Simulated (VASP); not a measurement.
Computed with r2SCAN meta-GGA, VASP's PBE PAW potentials (set 64) (plane waves; VASP 6.6.1).

VASP ran on this input.

INCAR:
```
# general
SYSTEM =As
PREC   =Accurate
ENCUT  =400
LREAL  =.FALSE.   # projection in real space or not
LASPH  =.TRUE.   # aspherical one-centre terms

# electronic loop
EDIFF  =1E-6   # SCF stop (eV)
NELM   =100   # most electronic steps
ALGO   =Normal
LMAXMIX=4
LMIXTAU=.TRUE.

# smearing
ISMEAR =0   # Gaussian
SIGMA  =0.05   # width (eV)

# functional
METAGGA=R2SCAN

# ions
IBRION =2
NSW    =60   # most ionic steps
ISIF   =3   # ions, shape and volume
EDIFFG =-0.01

# output
LWAVE  =.FALSE.
LCHARG =.FALSE.
```

### POSCAR
```
As
1
    5.1624092686    -1.7940592306     0.5093605565
    5.1624092686     1.7940592306     0.5093605565
    4.2459693543     0.0000000000     3.4785495487
As
2
Direct
  0.2115766049   0.2115766049   0.2115766048
  0.7884233951   0.7884233951   0.7884233952
```

KPOINTS:
```
Automatic mesh
0
Gamma
8 8 8
0 0 0
```

POTCAR, in this order: As (PBE.64 set). Program: vasp_std.

Output of the run:

File OSZICAR:
```
       N       E                     dE             d eps       ncg     rms          rms(c)
DAV:   1     0.809696676265E+01    0.80970E+01   -0.36608E+03  1170   0.743E+02
DAV:   2    -0.295570568542E+02   -0.37654E+02   -0.36785E+02  1684   0.115E+02
DAV:   3    -0.310083609349E+02   -0.14513E+01   -0.14484E+01  1474   0.274E+01
DAV:   4    -0.310161363908E+02   -0.77755E-02   -0.77741E-02  1423   0.222E+00
DAV:   5    -0.310161713196E+02   -0.34929E-04   -0.34929E-04  1347   0.141E-01    0.361E+00
DAV:   6    -0.294713083815E+02    0.15449E+01   -0.24325E-01  1197   0.445E+00    0.237E+00
DAV:   7    -0.289361687426E+02    0.53514E+00   -0.37194E-01  1190   0.476E+00    0.437E-01
DAV:   8    -0.292991200662E+02   -0.36295E+00   -0.10557E-01  1179   0.279E+00    0.221E-01
DAV:   9    -0.292807660216E+02    0.18354E-01   -0.15582E-01  1194   0.298E+00    0.107E-01
DAV:  10    -0.293771685340E+02   -0.96403E-01   -0.40074E-02  1172   0.188E+00    0.118E-01
DAV:  11    -0.293908364653E+02   -0.13668E-01   -0.11483E-03  1244   0.339E-01    0.834E-02
DAV:  12    -0.294130463701E+02   -0.22210E-01   -0.96892E-03  1179   0.914E-01    0.269E-02
DAV:  13    -0.294135527607E+02   -0.50639E-03   -0.46872E-04  1241   0.240E-01    0.164E-02
DAV:  14    -0.294135727371E+02   -0.19976E-04   -0.58270E-06  1532   0.222E-02    0.166E-02
DAV:  15    -0.294135869468E+02   -0.14210E-04   -0.12246E-06   892   0.110E-02    0.172E-02
DAV:  16    -0.294135961992E+02   -0.92524E-05   -0.45642E-05  1172   0.833E-02    0.192E-02
DAV:  17    -0.294136198024E+02   -0.23603E-04   -0.19734E-05  1185   0.463E-02    0.232E-02
DAV:  18    -0.294136193626E+02    0.43973E-06   -0.10719E-06  1004   0.114E-02
   1 F= -.29413619E+02 E0= -.29413619E+02  d E =-.294136E+02
```

**OUTCAR**
```
------------------------ aborting loop because EDIFF is reached ----------------------------------------
  FORCE on cell =-STRESS in cart. coord.  units (eV):
  Direction    XX          YY          ZZ          XY          YZ          ZX
  --------------------------------------------------------------------------------------
  Total       -0.0125509      0.0126814      0.0102776      0.0000000      0.0000000     -0.0077879
  in kB       -0.3548135      0.3585017      0.2905479      0.0000000      0.0000000     -0.2201646
  external PRESSURE =       0.0980787 kB  Pullay stress =       0.0000000 kB
  volume of cell :       56.67
      direct lattice vectors                 reciprocal lattice vectors
     5.162409269 -1.794059231  0.509360557     0.110115758 -0.278697599 -0.134408933
     5.162409269  1.794059231  0.509360557     0.110115758  0.278697599 -0.134408933
     4.245969354  0.000000000  3.478549549    -0.032248282  0.000000000  0.326838874
 POSITION                                       TOTAL-FORCE (eV/Angst)
 -----------------------------------------------------------------------------------
      3.08284      0.00000      0.95152        -0.002764      0.000000     -0.000853
     11.48795      0.00000      3.54575         0.002764      0.000000      0.000853
 -----------------------------------------------------------------------------------
    total drift:                               -0.000000      0.000000     -0.000000
  FREE ENERGIE OF THE ION-ELECTRON SYSTEM (eV)
  ---------------------------------------------------
  free  energy   TOTEN  =       -29.4136193626 eV

  energy  without entropy=      -29.4136193626  energy(sigma->0) =      -29.41361936

 reached required accuracy - stopping structural energy minimisation
```
(Selected blocks of OUTCAR.)

File OUTCAR:
```
 val. band max:        2.6484153838   @ k =   0.5000   0.5000   0.5000

 cond. band min:       3.2458318228   @ k =   0.3750   0.0000   0.0000


 Fermi energy:         2.9147476949

 k-point     1 :       0.0000    0.0000    0.0000
  band No.  band energies     occupation
      1     -12.4418      2.00000
      2      -5.1745      2.00000
      3       0.3161      2.00000
      4       1.6950      2.00000
      5       1.6950      2.00000
      6       4.5866      0.00000
      7       5.6106      0.00000
      8       5.6106      0.00000
      9      11.1695      0.00000

 k-point     2 :       0.1250    0.0000    0.0000
  band No.  band energies     occupation
      1     -12.2192      2.00000
      2      -5.2050      2.00000
      3       0.2015      2.00000
      4       0.5142      2.00000
      5       1.2677      2.00000
      6       4.7735      0.00000
      7       6.0125      0.00000
      8       6.1645      0.00000
      9      10.1761      0.00000

 k-point     3 :       0.2500    0.0000    0.0000
  band No.  band energies     occupation
      1     -11.5669      2.00000
      2      -5.6022      2.00000
      3      -1.4065      2.00000
      4       0.5147      2.00000
      5       0.9356      2.00000
      6       3.6601      0.00000
      7       6.4294      0.00000
      8       6.4528      0.00000
      9       9.7069      0.00000

 k-point     4 :       0.3750    0.0000    0.0000
  band No.  band energies     occupation
      1     -10.5676      2.00000
      2      -6.7976      2.00000
      3      -1.7537      2.00000
      4      -0.0473      2.00000
      5       0.9846      2.00000
      6       3.2458      0.00000
      7       5.2128      0.00000
      8       6.4700      0.00000
      9       9.0311      0.00000

 k-point     5 :       0.5000    0.0000    0.0000
  band No.  band energies     occupation
      1      -9.7918      2.00000
      2      -7.7589      2.00000
      3      -1.5741      2.00000
...
```

The crystal started as As in the A7 structure (grey arsenic). It was relaxed first, which changed the volume by +32 %: the layers moved far apart. The log therefore shows weakly coupled arsenic layers with a band gap, not real grey arsenic, which is a semimetal with closely bound layers. Its volume, energy and gap shouldn't be taken for those of grey arsenic. The start is the result of an earlier pass.
